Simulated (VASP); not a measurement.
Method: PBEsol GGA, VASP's PBE PAW potentials (set 64) (plane waves; VASP 6.6.1).

VASP ran on this input.

File KPOINTS:
```
Automatic mesh
0
Gamma
9 9 5
0 0 0
```

**POSCAR**
```
PbI2
4.5334990
  0.4999999323  -0.8660253209   0.0000000000
  0.4999999323   0.8660253209   0.0000000000
  0.0000000000   0.0000000000   1.5560681468
Pb I
1 2
Cartesian
  0.0000000000   0.0000000000   0.0000000000
  0.4999999323   0.2886756843   0.4121064438
  0.4999999323  -0.2886756843   1.1439617031
```

### INCAR
```
SYSTEM=PbI2
PREC=Accurate; ENCUT=400; LREAL=.FALSE.
LASPH=.TRUE.; NBANDS=54
EDIFF=1E-7; NELM=100; ALGO=Normal
LMAXMIX=4
ISMEAR=0; SIGMA=0.01
GGA=PS
LWAVE=.FALSE.; LCHARG=.FALSE.; NEDOS=1001
LOPTICS=.TRUE.; CSHIFT=0.1
```

POTCAR, in this order: Pb_d I (PBE.64 set). Program: vasp_std.

Output

OUTCAR:
```
 ion  position               nearest neighbor table
   1  0.000  0.000  0.000-   2 3.22   3 3.22   3 3.22   2 3.22   3 3.22   2 3.22
   2  0.333  0.667  0.265-   1 3.22   1 3.22   1 3.22
   3  0.667  0.333  0.735-   1 3.22   1 3.22   1 3.22
  LATTYP: Found a hexagonal cell.
 ALAT       =     4.5334985211
 C/A-ratio  =     1.5560683112
 Subroutine PRICEL returns:
 Original cell was already a primitive cell.
 Subroutine GETGRP returns: Found 12 space group operations
The static configuration has the point symmetry D_3d.
The dynamic configuration has the point symmetry D_3d.
 Subroutine INISYM returns: Found 12 space group operations
 Subroutine IBZKPT returns following result:
 Found     50 irreducible k-points:

 Following reciprocal coordinates:
            Coordinates               Weight
  0.000000  0.000000  0.000000      1.000000
  0.111111  0.000000  0.000000      6.000000
  0.222222 -0.000000  0.000000      6.000000
  0.333333  0.000000  0.000000      6.000000
  0.444444 -0.000000  0.000000      6.000000
  0.111111  0.111111  0.000000      6.000000
  0.222222  0.111111  0.000000     12.000000
...
```

File OSZICAR:
```
       N       E                     dE             d eps       ncg     rms          rms(c)
DAV:   1     0.225253369156E+03    0.22525E+03   -0.82154E+03  5424   0.374E+02
DAV:   2     0.157111812969E+02   -0.20954E+03   -0.19001E+03  5808   0.132E+02
DAV:   3    -0.863607357148E+01   -0.24347E+02   -0.23781E+02  6392   0.500E+01
DAV:   4    -0.946545552136E+01   -0.82938E+00   -0.82795E+00  6738   0.965E+00
DAV:   5    -0.949777214155E+01   -0.32317E-01   -0.32313E-01  7880   0.196E+00    0.371E+00
DAV:   6    -0.934521979357E+01    0.15255E+00   -0.21737E-01  8216   0.161E+00    0.235E+00
DAV:   7    -0.933715212467E+01    0.80677E-02   -0.80317E-02  7728   0.666E-01    0.900E-01
DAV:   8    -0.933792307876E+01   -0.77095E-03   -0.10655E-02  7510   0.413E-01    0.162E-01
DAV:   9    -0.933789972029E+01    0.23358E-04   -0.75810E-04  7608   0.908E-02    0.821E-02
DAV:  10    -0.933794729289E+01   -0.47573E-04   -0.95215E-05  6364   0.255E-02    0.189E-02
DAV:  11    -0.933794676885E+01    0.52404E-06   -0.87859E-06  7376   0.820E-03    0.995E-03
DAV:  12    -0.933794735323E+01   -0.58439E-06   -0.13314E-06  6114   0.312E-03    0.367E-03
DAV:  13    -0.933794739244E+01   -0.39203E-07   -0.14437E-07  7168   0.126E-03
   1 F= -.93379474E+01 E0= -.93379474E+01  d E =-.542602E-31
 imaginary and real dielectric function
```

**OUTCAR**
```
------------------------ aborting loop because EDIFF is reached ----------------------------------------
  FORCE on cell =-STRESS in cart. coord.  units (eV):
  Direction    XX          YY          ZZ          XY          YZ          ZX
  --------------------------------------------------------------------------------------
  Total        0.0199800      0.0199800     -0.0068011      0.0000000      0.0000000      0.0000000
  in kB        0.2549444      0.2549444     -0.0867819      0.0000000      0.0000000      0.0000000
  external PRESSURE =       0.1410356 kB  Pullay stress =       0.0000000 kB
  volume of cell :      125.56
      direct lattice vectors                 reciprocal lattice vectors
     2.266749193 -3.926124926  0.000000000     0.220580204 -0.127352035  0.000000000
     2.266749193  3.926124926  0.000000000     0.220580204  0.127352035  0.000000000
     0.000000000  0.000000000  7.054433388     0.000000000  0.000000000  0.141754829
  FREE ENERGIE OF THE ION-ELECTRON SYSTEM (eV)
  ---------------------------------------------------
  free  energy   TOTEN  =        -9.3379473924 eV

  energy  without entropy=       -9.3379473924  energy(sigma->0) =       -9.33794739

 plasma frequency squared (from intraband transitions) (eV^2)
  --------------------------------------------------------------------------------------
       0.000      -0.000      -0.000
      -0.000       0.000       0.000
      -0.000       0.000       0.000

 plasma frequency squared (from interband transitions, int dw w eps(2)(w)) (eV^2)
  --------------------------------------------------------------------------------------
     250.784       0.000      -0.000      -0.000       0.000       0.000
      -0.000       0.000     250.784       0.000      -0.000      -0.000
       0.000      -0.000      -0.000       0.000     251.013       0.000
```
(Selected blocks of OUTCAR.)

File OUTCAR:
```
 val. band max:        2.5060948533   @ k =   0.0000   0.0000   0.4000

 cond. band min:       4.7206879088   @ k =   0.0000   0.0000   0.4000


 Fermi energy:         2.5845188563

 k-point     1 :       0.0000    0.0000    0.0000
  band No.  band energies     occupation
      1     -13.4948      2.00000
      2     -13.4948      2.00000
      3     -13.4778      2.00000
      4     -13.4702      2.00000
      5     -13.4702      2.00000
      6      -9.7116      2.00000
      7      -8.9760      2.00000
      8      -4.4157      2.00000
      9       1.3887      2.00000
     10       1.5473      2.00000
     11       1.5473      2.00000
     12       1.6489      2.00000
     13       1.6490      2.00000
     14       1.7760      2.00000
     15       4.9525      0.00000
     16       5.8721      0.00000
     17       5.8721      0.00000
     18       8.7879      0.00000
     19       9.8438      0.00000
     20      10.3058      0.00000
     21      10.3874      0.00000
     22      10.3874      0.00000
     23      11.2049      0.00000
     24      11.2049      0.00000
     25      11.5388      0.00000
     26      11.5388      0.00000
     27      12.8792      0.00000
     28      12.9023      0.00000
     29      16.3329      0.00000
     30      16.8041      0.00000
     31      16.8042      0.00000
     32      17.6413      0.00000
     33      17.9517      0.00000
     34      17.9517      0.00000
     35      18.7659      0.00000
     36      18.7660      0.00000
     37      19.2978      0.00000
     38      19.2978      0.00000
     39      19.5490      0.00000
     40      20.9906      0.00000
     41      22.7576      0.00000
     42      23.4772      0.00000
     43      23.4772      0.00000
     44      24.4226      0.00000
     45      24.4897      0.00000
     46      25.2329      0.00000
     47      25.2329      0.00000
     48      25.2469      0.00000
     49      25.2469      0.00000
     50      25.2965      0.00000
     51      25.9343      0.00000
...
```

The dielectric response may not be converged in the k-mesh; for small gaps it tends to come out too large. Without a dispersion term in the relaxation, distances and binding between the weakly bound layers, chains or molecules are unreliable, and so is what depends on them. Unless said otherwise, spin-orbit coupling is left out, though it shifts the bands of the heavy elements here.

The compound is PbI2 in the 1T layered structure. It was relaxed first.
